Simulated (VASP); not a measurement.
Here is the system:

```
Ge
1.0
    0.00000     2.87431     2.87431
    2.87431     0.00000     2.87431
    2.87431     2.87431     0.00000
Ge
2
Direct
  0.00000   0.00000   0.00000
  0.24565   0.24565   0.25435
```

Method: PBE GGA, VASP's PBE PAW potentials (set 64) (plane waves; VASP 6.6.1). Settings: 480 eV cut-off, 10×10×10 Γ-centred mesh, first-order Methfessel-Paxton smearing of 0.10 eV, potentials Ge_d.

Task: Give the force on each atom (eV/Å).

Result: 
```csv
atom,Fx,Fy,Fz
Ge1,0.000,0.000,-0.255
Ge2,0.000,0.000,0.255
```

Task: Give the stress tensor in GPa (positive for a compressed cell).

Result: 
```
0.25  0.64  0.00
0.64  0.25  0.00
0.00  0.00  0.22
```
The pressure is its mean diagonal, 0.24 GPa.

The compound is Ge in the diamond structure. This cell was strained or had an atom moved on purpose.
